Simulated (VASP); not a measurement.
# CuCl: screened Coulomb integrals of an active space by constrained RPA, by functional

CuCl, molecule in box, 2 atoms in the cell.

| Functional | Screened U within a state, mean (eV) | Screened U' between states, mean (eV) | Screened J (eV) | Bare U within a state, mean (eV) | Bare U' between states, mean (eV) | Time (s) |
|---|---|---|---|---|---|---|
| LDA | 7.90 | 6.76 | 0.27 | 12.94 | 10.87 | 32 |
| PBE | 7.94 | 6.76 | 0.27 | 13.29 | 11.10 | 38 |
| r2SCAN | 8.45 | 7.17 | 0.28 | 13.79 | 11.44 | 51 |
| PBE0 | 8.28 | 6.98 | 0.22 | 11.36 | 9.27 | 50 |
| HSE06 | 7.99 | 6.71 | 0.22 | 11.37 | 9.28 | 68 |

Limits: the periodic box is only 5.6 Å wide at its narrowest and no larger one was tried.

## Input of the first row

INCAR.step1:
```
ENCUT = 350
PREC = Accurate
ISMEAR = -1
SIGMA = 0.02
LASPH = True
EDIFF = 1E-7
GGA = CA
ALGO = Normal
NELM = 150
LWAVE = True
LCHARG = False
```

INCAR.step2, as INCAR.step1 but for:
```
- ALGO = Normal
- NELM = 150
+ ALGO = Exact
+ NELM = 1
+ NBANDS = 129
+ LOPTICS = True
```

INCAR.step3:
```
ENCUT = 350
PREC = Accurate
ISMEAR = -1
SIGMA = 0.02
LASPH = True
GGA = CA
ALGO = CRPA
NBANDS = 132
ENCUTGW = 90
PRECFOCK = Fast
LOCALIZED_BASIS = BLOCH
LWAVE = False
LCHARG = False
NCRPA_BANDS = 8 9 10
NTARGET_STATES = 8 9 10
```

KPOINTS:
```
k-points
0
Gamma
  1 1 1
```

POSCAR:
```
CuCl
1.0
    6.7700000000      0.0000000000      0.0000000000
    0.0000000000      5.6300000000      0.0000000000
    0.0000000000      0.0000000000      5.8900000000
Cl Cu
1 1
Direct
    0.6305096100      0.4440319700      0.5754499200
    0.3694903900      0.5559680300      0.4245500800
```

Commands (each step's output is kept before the next begins):
```
cat potpaw_LDA.64/Cl_GW/POTCAR potpaw_LDA.64/Cu_GW/POTCAR > POTCAR
cp INCAR.step1 INCAR
mpirun -np 4 vasp_std > vasp.out
cp INCAR.step2 INCAR
mpirun -np 4 vasp_std > vasp.out
cp INCAR.step3 INCAR
mpirun -np 4 vasp_std > vasp.out
```

Changes of the last row against the first:
```
(all steps)
- GGA = CA
+ GGA = PE
+ LHFCALC = True
+ HFSCREEN = 0.2
- cat potpaw_LDA.64/Cl_GW/POTCAR potpaw_LDA.64/Cu_GW/POTCAR > POTCAR
+ cat potpaw_PBE.64/Cl_GW/POTCAR potpaw_PBE.64/Cu_GW/POTCAR > POTCAR
```

VASP 6.6.1 took 32 s on 4 cores (Intel Xeon Platinum 8488C (Sapphire Rapids)), a shared host.
